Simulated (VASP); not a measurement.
Level of theory: PBE GGA, VASP's PBE PAW potentials (set 64) (plane waves; VASP).

VASP ran on this input.

### INCAR
```
! general
SYSTEM   =  PtTe2
PREC     =  Accurate
ENCUT    =  520   ! plane-wave cut-off (eV)
LREAL    =  .False.
LASPH    =  .True.   ! aspherical one-centre terms

! electronic loop
EDIFF    =  1E-7
NELM     =  100   ! most electronic steps
ALGO     =  Normal   ! blocked Davidson
LMAXMIX  =  6

! smearing
ISMEAR   =  1   ! Methfessel-Paxton
SIGMA    =  0.1

! functional
GGA      =  PE   ! PBE

! ions
IBRION   =  2
NSW      =  30
ISIF     =  4   ! ions and shape, fixed volume
EDIFFG   =  -0.01   ! ionic stop

! output
LWAVE    =  .False.
LCHARG   =  .False.
```

### POSCAR
```
PtTe2
1
    2.0414955055    -3.5359735470     0.0000000000
    2.0414955055     3.5359735470     0.0000000000
    0.0000000000     0.0000000000     5.3880428232
Te Pt
2 1
Direct
  0.3333330000   0.6666670000   0.2529536485
  0.6666670000   0.3333330000   0.7470463515
  0.0000000000   0.0000000000   0.0000000000
```

File KPOINTS:
```
Automatic mesh
0
Gamma
9 9 6
0 0 0
```

POTCAR, in this order: Te Pt (PBE.64 set). Program: vasp_std.

The run wrote:

OSZICAR:
```
       N       E                     dE             d eps       ncg     rms          rms(c)
DAV:   1     0.106313511362E+03    0.10631E+03   -0.93222E+03  1876   0.124E+03
DAV:   2    -0.969337180022E+01   -0.11601E+03   -0.11348E+03  2477   0.213E+02
DAV:   3    -0.139046017613E+02   -0.42112E+01   -0.41811E+01  2252   0.439E+01
DAV:   4    -0.139624685010E+02   -0.57867E-01   -0.57861E-01  2624   0.545E+00
DAV:   5    -0.139630664034E+02   -0.59790E-03   -0.59790E-03  2364   0.453E-01    0.123E+01
DAV:   6    -0.137108499058E+02    0.25222E+00   -0.25499E+00  1909   0.148E+01    0.829E+00
DAV:   7    -0.135964083183E+02    0.11444E+00   -0.62160E-01  1916   0.805E+00    0.367E+00
DAV:   8    -0.135735988367E+02    0.22809E-01   -0.70123E-02  1979   0.224E+00    0.940E-01
DAV:   9    -0.135714881105E+02    0.21107E-02   -0.10271E-02  2140   0.956E-01    0.424E-01
DAV:  10    -0.135716366598E+02   -0.14855E-03   -0.15136E-03  2189   0.287E-01    0.891E-02
DAV:  11    -0.135716042696E+02    0.32390E-04   -0.18957E-04  2280   0.122E-01    0.531E-02
DAV:  12    -0.135716051579E+02   -0.88827E-06   -0.14836E-05  2140   0.265E-02    0.332E-02
DAV:  13    -0.135716052707E+02   -0.11277E-06   -0.47287E-06  2105   0.150E-02    0.705E-03
DAV:  14    -0.135716047350E+02    0.53572E-06   -0.19334E-06  2259   0.122E-02    0.173E-03
DAV:  15    -0.135716048440E+02   -0.10907E-06   -0.16526E-07  1555   0.285E-03    0.807E-04
DAV:  16    -0.135716048466E+02   -0.25259E-08   -0.12319E-08  1049   0.823E-04
   1 F= -.13571605E+02 E0= -.13571422E+02  d E =-.135716E+02
       N       E                     dE             d eps       ncg     rms          rms(c)
DAV:   1    -0.135719559235E+02   -0.35108E-03   -0.16582E-02  1909   0.875E-01    0.124E-01
DAV:   2    -0.135718430857E+02    0.11284E-03   -0.58308E-04  2028   0.181E-01    0.503E-02
DAV:   3    -0.135718142411E+02    0.28845E-04   -0.54298E-05  2287   0.624E-02    0.273E-02
DAV:   4    -0.135718047233E+02    0.95177E-05   -0.25536E-05  2084   0.381E-02    0.200E-02
DAV:   5    -0.135718036444E+02    0.10789E-05   -0.45507E-06  2070   0.191E-02    0.400E-03
DAV:   6    -0.135718035377E+02    0.10668E-06   -0.37032E-07  1964   0.454E-03    0.217E-03
DAV:   7    -0.135718034903E+02    0.47388E-07   -0.16977E-08  1007   0.103E-03
   2 F= -.13571803E+02 E0= -.13571617E+02  d E =-.198644E-03
       N       E                     dE             d eps       ncg     rms          rms(c)
DAV:   1    -0.135724342401E+02   -0.63070E-03   -0.54365E-02  1916   0.158E+00    0.222E-01
DAV:   2    -0.135720678615E+02    0.36638E-03   -0.19056E-03  2049   0.327E-01    0.906E-02
DAV:   3    -0.135719745130E+02    0.93349E-04   -0.17819E-04  2266   0.113E-01    0.491E-02
DAV:   4    -0.135719445163E+02    0.29997E-04   -0.83780E-05  2084   0.692E-02    0.360E-02
DAV:   5    -0.135719415155E+02    0.30008E-05   -0.14931E-05  2042   0.346E-02    0.722E-03
DAV:   6    -0.135719414095E+02    0.10599E-06   -0.12228E-06  2101   0.822E-03    0.393E-03
DAV:   7    -0.135719413300E+02    0.79452E-07   -0.53559E-08  1091   0.181E-03
   3 F= -.13571941E+02 E0= -.13571745E+02  d E =-.336483E-03
```

OUTCAR:
```
------------------------ aborting loop because EDIFF is reached ----------------------------------------
  FORCE on cell =-STRESS in cart. coord.  units (eV):
  Direction    XX          YY          ZZ          XY          YZ          ZX
  --------------------------------------------------------------------------------------
  Total       -0.1114826     -0.1114826     -0.1083489      0.0000000      0.0000000      0.0000000
  in kB       -2.2961446     -2.2961441     -2.2316012      0.0000000      0.0000000      0.0000000
  external PRESSURE =      -2.2746300 kB  Pullay stress =       0.0000000 kB
  volume of cell :       77.79
      direct lattice vectors                 reciprocal lattice vectors
     2.045321823 -3.542600920  0.000000000     0.244460307 -0.141139240 -0.000000000
     2.045321823  3.542600920 -0.000000000     0.244460307  0.141139240  0.000000000
     0.000000000 -0.000000000  5.367902155     0.000000000  0.000000000  0.186292516
  FREE ENERGIE OF THE ION-ELECTRON SYSTEM (eV)
  ---------------------------------------------------
  free  energy   TOTEN  =       -13.5719413300 eV

  energy  without entropy=      -13.5713514669  energy(sigma->0) =      -13.57174471

 reached required accuracy - stopping structural energy minimisation
```
(Selected blocks of OUTCAR.)

File CONTCAR:
```
PtTe2
   1.00000000000000
     2.0453218227263998   -3.5426009201195923    0.0000000000000000
     2.0453218227263998    3.5426009201195923   -0.0000000000000000
     0.0000000000000000   -0.0000000000000001    5.3679021552867461
  Te              Pt
     2     1
Direct
     0.3333330000000032    0.6666669999999968    0.2536795629551133
     0.6666669999999968    0.3333330000000032    0.7463204370448867
     0.0000000000000000    0.0000000000000000    0.0000000000000000
```

### OUTCAR
```
 val. band max:        7.8504040845   @ k =   0.0000   0.1111   0.3333

 cond. band min:       7.8841531221   @ k =  -0.2222  -0.4444   0.1667


 Fermi energy:         7.8746113712

 k-point     1 :       0.0000    0.0000    0.0000
  band No.  band energies     occupation
      1      -5.7559      2.00000
      2      -2.7499      2.00000
      3       1.5163      2.00000
      4       2.4149      2.00000
      5       2.4149      2.00000
      6       4.2953      2.00000
      7       4.2953      2.00000
      8       5.3238      2.00000
      9       7.3843      2.00000
     10       7.3843      2.00000
     11       8.9401     -0.00000
     12       8.9402     -0.00000
     13       9.1632     -0.00000
     14      10.7692      0.00000
     15      11.7978      0.00000

 k-point     2 :       0.1111    0.0000    0.0000
  band No.  band energies     occupation
      1      -5.6305      2.00000
      2      -2.8078      2.00000
      3       1.6602      2.00000
      4       2.4833      2.00000
      5       2.5018      2.00000
      6       4.1811      2.00000
      7       4.2357      2.00000
      8       5.1673      2.00000
      9       6.6379      2.00000
     10       7.0563      2.00000
     11       8.1779     -0.00016
     12       9.1672     -0.00000
     13       9.4230     -0.00000
     14      11.5753      0.00000
     15      12.3444      0.00000

 k-point     3 :       0.2222    0.0000    0.0000
  band No.  band energies     occupation
      1      -5.2716      2.00000
      2      -2.9691      2.00000
      3       2.0550      2.00000
      4       2.6657      2.00000
      5       2.7369      2.00000
      6       3.6409      2.00000
      7       4.1222      2.00000
      8       4.7492      2.00000
      9       5.8516      2.00000
     10       6.3747      2.00000
     11       7.1419      2.00000
     12       9.3340     -0.00000
     13       9.5868     -0.00000
     14      11.6821      0.00000
     15      13.1178      0.00000
...
```

Unless said otherwise, spin-orbit coupling is left out, though it shifts the bands of the heavy elements here.

The compound is PtTe2 in the 1T layered structure. This run relaxes it. Symmetry was kept, so distortions that lower it aren't found.
